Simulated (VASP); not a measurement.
Method: PBE GGA, VASP's PBE PAW potentials (set 64) (plane waves; VASP).

VASP ran on this input.

POSCAR:
```
Ga31As31Se
1
   11.5222104216     0.0000000000     0.0000000000
    0.0000000000    11.5222104216     0.0000000000
    0.0000000000     0.0000000000    11.5222104216
Ga As Se
31 31 1
Direct
  0.5028994000   0.0032257227   0.0031798923
  0.7448158366   0.2461038661   0.0035956498
  0.7448280925   0.0035440657   0.2461252896
  0.9998756937   0.0007291348   0.0006546189
  0.2530611728   0.2526515474   0.0030636595
  0.4959872612   0.4946668053   0.0036598574
  0.7490868464   0.7490801482   0.0010051038
  0.2529692078   0.0029904007   0.2525071351
  0.7521592923   0.5019788171   0.2506242196
  0.4959431631   0.0035699918   0.4944912558
  0.7521108740   0.2505386912   0.5020671690
  0.7490348788   0.0008721530   0.7491387373
  0.9991390286   0.4989966889   0.0010690678
  0.2508602660   0.7497972470   0.0006057993
  0.0006397280   0.2492860693   0.2492918017
  0.2536049055   0.4946009429   0.2460780632
  0.4993345043   0.7506002619   0.2492340968
  0.9991435602   0.0008714993   0.4988458667
  0.2537190903   0.2459257458   0.4944398982
  0.5009381822   0.5018775476   0.5019962637
  0.7496246333   0.7518106441   0.4994452417
  0.2506402023   0.0006408718   0.7498218919
  0.4994746075   0.2491827472   0.7506302318
  0.7497429180   0.4996954616   0.7516310089
  0.0009806577   0.7510064904   0.2499905390
  0.0016822404   0.4995582553   0.4995439752
  0.2509822129   0.7491791241   0.4989031943
  0.0012930411   0.2500512006   0.7508350356
  0.2510610100   0.4987865329   0.7489486357
  0.5001854163   0.7510763654   0.7508474358
  0.0005491251   0.7505072420   0.7505046146
  0.6147711952   0.1319500638   0.1322484572
  0.8729629737   0.3730788369   0.1252722615
  0.8729740487   0.1251444487   0.3730486470
  0.1252666126   0.1245422581   0.1244750615
  0.3819793250   0.3644071716   0.1320688416
  0.6231303151   0.6227915772   0.1251988721
  0.8740765320   0.8751247750   0.1246786340
  0.3822148069   0.1320572303   0.3638806961
  0.8758646474   0.6258501297   0.3755607971
  0.6231156627   0.1250733864   0.6228317123
  0.8758902555   0.3756176791   0.6257799027
  0.8741550099   0.1246790604   0.8749710617
  0.1251287884   0.6241034936   0.1246774909
  0.3746158068   0.8752935449   0.1243899106
  0.1256181100   0.3742526222   0.3743074010
  0.3753081805   0.6227830538   0.3731117752
  0.6242825596   0.8757075146   0.3742251637
  0.1251419687   0.1245559400   0.6238610800
  0.3753307482   0.3728501537   0.6226970303
  0.6257895826   0.6258492843   0.6257161024
  0.8748323287   0.8751063058   0.6247633192
  0.3745483267   0.1244657938   0.8753143072
  0.6243905299   0.3743888627   0.8756219750
  0.8749051157   0.6248054929   0.8751305505
  0.1251838005   0.8751354780   0.3748865134
  0.1251275021   0.6248039422   0.6247408236
  0.3746510708   0.8751073189   0.6240032952
  0.1251994150   0.3749704667   0.8752115597
  0.3747090577   0.6240450493   0.8749175048
  0.6249853446   0.8751360831   0.8751798216
  0.1250918915   0.8750210912   0.8750784191
  0.6249644385   0.3745176090   0.3745117619
```

**INCAR**
```
# general
SYSTEM    =Ga31As31Se
PREC      =Normal
ENCUT     =400   # plane-wave cut-off (eV)
LREAL     =Auto
LASPH     =.TRUE.
ISYM      =0
NELECT    =255.0

# electronic loop
EDIFF     =1E-6   # SCF stop (eV)
NELM      =100
NELMIN    =4
ALGO      =Fast   # Davidson, then RMM-DIIS
LMAXMIX   =4

# smearing
ISMEAR    =0
SIGMA     =0.05   # width (eV)

# functional
GGA       =PE   # PBE

# spin
ISPIN     =2
MAGMOM    =63*0.0476
NUPDOWN   =3

# output
LWAVE     =.FALSE.
LCHARG    =.FALSE.
LORBIT    =11

# other
LHYPERFINE=.TRUE.
```

KPOINTS:
```
Regular mesh
0
Gamma
1 1 1
0 0 0
```

POTCAR, in this order: Ga As Se (PBE.64 set). Program: vasp_gam. Read from the step before: WAVECAR.

What VASP printed:

File OUTCAR:
```
 ion  position               nearest neighbor table
   1  0.503  0.003  0.003-  32 2.46  45 2.51  53 2.51  61 2.52
   2  0.745  0.246  0.004-  32 2.48  54 2.51  33 2.51  43 2.52
   3  0.745  0.004  0.246-  32 2.48  48 2.51  34 2.51  38 2.52
   4  1.000  0.001  0.001-  35 2.48  43 2.50  38 2.50  62 2.50
   5  0.253  0.253  0.003-  36 2.46  35 2.51  53 2.51  59 2.52
   6  0.496  0.495  0.004-  36 2.48  54 2.51  37 2.51  60 2.52
   7  0.749  0.749  0.001-  38 2.49  55 2.50  61 2.50  37 2.50
   8  0.253  0.003  0.253-  39 2.46  35 2.51  45 2.51  56 2.52
   9  0.752  0.502  0.251-  40 2.48  33 2.50  37 2.50  63 2.52
  10  0.496  0.004  0.494-  39 2.48  48 2.51  41 2.51  58 2.52
  11  0.752  0.251  0.502-  42 2.48  41 2.50  34 2.50  63 2.52
  12  0.749  0.001  0.749-  43 2.49  61 2.50  52 2.50  41 2.50
  13  0.999  0.499  0.001-  44 2.49  59 2.50  55 2.50  33 2.50
  14  0.251  0.750  0.001-  45 2.48  60 2.50  44 2.50  62 2.50
  15  0.001  0.249  0.249-  35 2.49  46 2.49  33 2.50  34 2.50
  16  0.254  0.495  0.246-  36 2.48  46 2.51  47 2.51  44 2.52
  17  0.499  0.751  0.249-  45 2.49  48 2.49  37 2.50  47 2.50
  18  0.999  0.001  0.499-  49 2.49  56 2.50  52 2.50  34 2.50
  19  0.254  0.246  0.494-  39 2.49  46 2.51  50 2.51  49 2.52
  20  0.501  0.502  0.502-  51 2.48  50 2.50  47 2.50  63 2.52
  21  0.750  0.752  0.499-  52 2.49  48 2.49  51 2.50  40 2.50
  22  0.251  0.001  0.750-  53 2.48  58 2.50  49 2.50  62 2.50
  23  0.499  0.249  0.751-  53 2.49  54 2.50  41 2.50  50 2.50
  24  0.750  0.500  0.752-  55 2.49  54 2.49  51 2.50  42 2.50
  25  0.001  0.751  0.250-  56 2.48  40 2.50  38 2.50  44 2.50
  26  0.002  0.500  0.500-  57 2.49  46 2.49  42 2.50  40 2.50
  27  0.251  0.749  0.499-  58 2.49  56 2.50  57 2.50  47 2.50
  28  0.001  0.250  0.751-  59 2.48  42 2.50  49 2.50  43 2.51
  29  0.251  0.499  0.749-  60 2.49  59 2.50  57 2.50  50 2.50
  30  0.500  0.751  0.751-  61 2.48  51 2.50  58 2.50  60 2.51
  31  0.001  0.751  0.751-  62 2.49  55 2.50  57 2.50  52 2.50
  32  0.615  0.132  0.132-   1 2.46   3 2.48   2 2.48
  33  0.873  0.373  0.125-   9 2.50  15 2.50  13 2.50   2 2.51
  34  0.873  0.125  0.373-  11 2.50  15 2.50  18 2.50   3 2.51
  35  0.125  0.125  0.124-   4 2.48  15 2.49   8 2.51   5 2.51
  36  0.382  0.364  0.132-   5 2.46  16 2.48   6 2.48
  37  0.623  0.623  0.125-   9 2.50  17 2.50   7 2.50   6 2.51
  38  0.874  0.875  0.125-   7 2.49   4 2.50  25 2.50   3 2.52
  39  0.382  0.132  0.364-   8 2.46  10 2.48  19 2.49
...
```

File OSZICAR:
```
       N       E                     dE             d eps       ncg     rms          rms(c)
DAV:   1    -0.251232154899E+03   -0.25123E+03   -0.56438E-05   728   0.152E-02    0.803E-03
RMM:   2    -0.251232151248E+03    0.36511E-05   -0.14216E-05   684   0.649E-03    0.304E-03
RMM:   3    -0.251232150950E+03    0.29779E-06   -0.55453E-06   600   0.331E-03    0.181E-03
RMM:   4    -0.251232150991E+03   -0.41144E-07   -0.11732E-06   446   0.159E-03
   1 F= -.25123215E+03 E0= -.25123194E+03  d E =-.429181E-03  mag=     3.0000
```

OUTCAR:
```
------------------------ aborting loop because EDIFF is reached ----------------------------------------
  FORCE on cell =-STRESS in cart. coord.  units (eV):
  Direction    XX          YY          ZZ          XY          YZ          ZX
  --------------------------------------------------------------------------------------
  Total       12.5487758     12.5406951     12.4864262      2.0413446      2.0553346      2.0853906
  in kB       13.1433035     13.1348400     13.0779999      2.1380581      2.1527109      2.1841909
  external PRESSURE =      13.1187144 kB  Pullay stress =       0.0000000 kB
  volume of cell :     1529.70
      direct lattice vectors                 reciprocal lattice vectors
    11.522210422  0.000000000  0.000000000     0.086788903  0.000000000  0.000000000
     0.000000000 11.522210422  0.000000000     0.000000000  0.086788903  0.000000000
     0.000000000  0.000000000 11.522210422     0.000000000  0.000000000  0.086788903
 POSITION                                       TOTAL-FORCE (eV/Angst)
 -----------------------------------------------------------------------------------
      5.79451      0.03717      0.03664        -0.000652     -0.006630     -0.005138
      8.58192      2.83566      0.04143        -0.009394     -0.007563     -0.001724
      8.58207      0.04084      2.83591        -0.003740     -0.002357     -0.003133
     11.52078      0.00840      0.00754        -0.002178      0.000764     -0.001822
      2.91582      2.91110      0.03530         0.003569      0.009784     -0.002286
      5.71487      5.69966      0.04217        -0.004018     -0.008520     -0.003274
      8.63114      8.63106      0.01158        -0.000125      0.000401     -0.003457
      2.91476      0.03446      2.90944         0.006413     -0.001375      0.004709
      8.66654      5.78391      2.88774         0.002554      0.014543      0.001648
      5.71436      0.04113      5.69763        -0.008328      0.011723     -0.014187
      8.66598      2.88676      5.78492         0.003897     -0.003455      0.005240
      8.63054      0.01005      8.63173         0.005735      0.004748     -0.004565
     11.51229      5.74954      0.01232         0.001819      0.002970     -0.003725
      2.89046      8.63932      0.00698         0.000356     -0.002525     -0.000545
      0.00737      2.87233      2.87239         0.002395     -0.003122      0.000167
      2.92209      5.69890      2.83536         0.001581     -0.003889     -0.002777
      5.75344      8.64857      2.87173        -0.002908     -0.004674     -0.001717
     11.51234      0.01004      5.74781        -0.004720      0.001497      0.006215
      2.92340      2.83361      5.69704         0.009150     -0.015974     -0.016485
      5.77192      5.78274      5.78411        -0.003986      0.015250      0.005231
      8.63733      8.66252      5.75471         0.007865     -0.002394      0.007716
      2.88793      0.00738      8.63961         0.004395      0.002886      0.000843
      5.75505      2.87114      8.64892        -0.001827      0.001492     -0.000410
      8.63870      5.75760      8.66045         0.000113     -0.003501      0.007488
      0.01130      8.65325      2.88044         0.005999      0.002813      0.003504
      0.01938      5.75602      5.75585         0.002224      0.009781      0.004678
      2.89187      8.63220      5.74847         0.003810     -0.011393      0.003255
      0.01490      2.88114      8.65128        -0.005928      0.005186      0.003223
      2.89278      5.74712      8.62954         0.000535      0.004547     -0.003122
      5.76324      8.65406      8.65142         0.002615     -0.002962      0.002724
      0.00633      8.64750      8.64747         0.003799      0.000270     -0.001990
      7.08352      1.52036      1.52379        -0.015408      0.010479     -0.015114
     10.05846      4.29869      1.44341         0.003455     -0.005652     -0.004592
     10.05859      1.44194      4.29835         0.006419      0.009124      0.001239
      1.44335      1.43500      1.43423        -0.003226     -0.004967     -0.002462
      4.40125      4.19878      1.52172         0.001594     -0.006643     -0.002144
      7.17984      7.17594      1.44257        -0.002881      0.004338      0.004770
     10.07129     10.08337      1.43657         0.005449     -0.010513     -0.009379
      4.40396      1.52159      4.19271        -0.000281      0.001159      0.008335
     10.09190      7.21118      4.32729         0.003788      0.004793      0.015073
      7.17967      1.44112      7.17640        -0.003979      0.002624     -0.001861
     10.09219      4.32795      7.21037         0.004294      0.008450      0.009918
     10.07220      1.43658     10.08160         0.000403     -0.000943     -0.005213
      1.44176      7.19105      1.43656        -0.002155     -0.000646     -0.006894
      4.31640     10.08532      1.43325        -0.006365     -0.002324      0.004625
      1.44740      4.31222      4.31285        -0.000353     -0.000173     -0.003002
      4.32438      7.17584      4.29907         0.001996      0.003586     -0.003356
      7.19312     10.09009      4.31190        -0.000600     -0.012131      0.000755
      1.44191      1.43516      7.18826        -0.001796      0.000348      0.006846
      4.32464      4.29606      7.17485         0.006722     -0.006512      0.002161
      7.21048      7.21117      7.20963         0.005538      0.005588      0.009336
     10.08000     10.08316      7.19865         0.001500     -0.003515     -0.000227
      4.31562      1.43412     10.08556         0.000024      0.001526     -0.002833
      7.19436      4.31379     10.08910        -0.006875     -0.008038     -0.000712
     10.08084      7.19914     10.08344        -0.003310      0.000316     -0.000633
      1.44239     10.08350      4.31952        -0.000359     -0.000145      0.005235
      1.44175      7.19912      7.19840         0.000854     -0.004361      0.001716
      4.31681     10.08317      7.18990        -0.003085     -0.006827      0.002013
      1.44257      4.32049     10.08437         0.002025      0.007126     -0.006571
      4.31748      7.19038     10.08098        -0.001559     -0.002794     -0.005963
      7.20121     10.08350     10.08401         0.010079      0.002452      0.003099
      1.44134     10.08218     10.08284         0.000625      0.004239      0.002328
      7.20097      4.31527      4.31520        -0.023552      0.001711      0.007222
 -----------------------------------------------------------------------------------
    total drift:                                0.172235      0.158248      0.167450
  FREE ENERGIE OF THE ION-ELECTRON SYSTEM (eV)
  ---------------------------------------------------
  free  energy   TOTEN  =      -251.2321509911 eV

  energy  without entropy=     -251.2317218101  energy(sigma->0) =     -251.23193640

 total charge

# of ion       s       p       d       tot
------------------------------------------
    1        1.079   1.130   0.121   2.330
    2        1.078   1.116   0.120   2.314
    3        1.078   1.119   0.121   2.318
    4        1.075   1.137   0.124   2.336
    5        1.079   1.131   0.122   2.331
    6        1.078   1.116   0.120   2.315
    7        1.077   1.128   0.122   2.328
    8        1.079   1.131   0.122   2.331
    9        1.075   1.099   0.128   2.302
   10        1.078   1.116   0.120   2.315
   11        1.075   1.098   0.128   2.301
   12        1.077   1.129   0.122   2.328
   13        1.077   1.129   0.122   2.328
   14        1.075   1.136   0.124   2.335
   15        1.078   1.138   0.125   2.340
   16        1.078   1.117   0.120   2.315
   17        1.078   1.137   0.124   2.339
   18        1.077   1.130   0.122   2.329
   19        1.078   1.116   0.120   2.314
   20        1.075   1.097   0.128   2.299
   21        1.075   1.134   0.124   2.333
...
```
(Selected blocks of OUTCAR.)

The cell is charged, with a uniform compensating background.  The supercell is sampled at Γ alone, which is coarse: total energies, pressure and levels can be off, energies of defects by several tenths of an eV.

The cell is a supercell with a defect, built from GaAs (zinc blende): Se_As-vac_Ga, charge -1. Its total moment is held at 3 μB (NUPDOWN), a high-spin state. With this odd number of electrons 1 μB is possible too, and this run alone doesn't show which is lower in energy.
